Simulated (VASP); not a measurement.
BRh12: single point with LDA

BRh12, a slab with vacuum:

```xyz
13
Lattice="5.3740 0.0000 0.0000 2.6870 4.6540 0.0000 0.0000 0.0000 17.3879" Properties=species:S:1:pos:R:3 pbc="T T T"
Rh    1.3435    0.7757    1.0000
Rh    4.0305    0.7757    1.0000
Rh    2.6870    3.1027    1.0000
Rh    5.3740    3.1027    1.0000
Rh    0.0410    1.5270    3.0987
Rh    2.7294    1.5340    3.1086
Rh    1.3585    3.8692    3.0918
Rh    4.0662    3.8494    3.1088
Rh    0.0777   -0.1398    5.2317
Rh    2.7444   -0.0340    5.1964
Rh    1.5024    2.3282    5.2316
Rh    4.1146    2.2776    5.2805
B     5.6287    1.4033    6.3644
```

| Property | Result |
| --- | --- |
| Program | VASP 6.6.1 |
| Task | single point |
| Functional | LDA |
| Potentials or basis | VASP PAW LDA potentials, release 64 (Rh_pv, B) |
| Cutoff | 520 eV |
| k mesh | 4 × 4 × 1 |
| Occupations | gaussian, width 0.15 eV |
| Spin | no spin polarisation |

```yaml
Largest_force: 0.655 eV/Å
Band_gap_on_the_k_mesh: zero (an odd number of electrons rules out a gap without spin polarisation)
```

Forces on the atoms (eV/Å):
```
Rh  -0.019  0.009  0.044
Rh   0.197  0.085 -0.086
Rh   0.107 -0.063  0.056
Rh   0.024 -0.215 -0.085
Rh   0.022 -0.011  0.018
Rh   0.021 -0.023 -0.004
Rh   0.059 -0.035  0.020
Rh   0.032 -0.006 -0.006
Rh   0.042 -0.057 -0.002
Rh   0.063 -0.035  0.008
Rh   0.073 -0.008 -0.002
Rh  -0.053  0.030  0.048
B   -0.567  0.328 -0.009
```

Levels at points of the mesh, in eV from the Fermi level:
```
           k point  band 90  band 91  band 92  band 93  band 94  band 95  band 96  band 97
(0.00, 0.00, 0.00)     0.48     0.52     0.53     0.57     0.59     0.73     0.78     0.80
(0.50, 0.00, 0.00)    -0.60    -0.41    -0.38    -0.30    -0.30     0.18     0.19     0.40
(0.50, 0.50, 0.00)    -0.56    -0.42    -0.37    -0.34    -0.33     0.20     0.23     0.44
(0.00, 0.50, 0.00)    -0.56    -0.42    -0.38    -0.34    -0.33     0.20     0.23     0.44
```

Run time: 33 min on 1 thread of AMD EPYC 7R43 64-Core Processor (Zen 3), with other jobs on the host, peak memory 0.49 GiB.

Caveat: there is no dipole correction, which matters where the two faces differ.
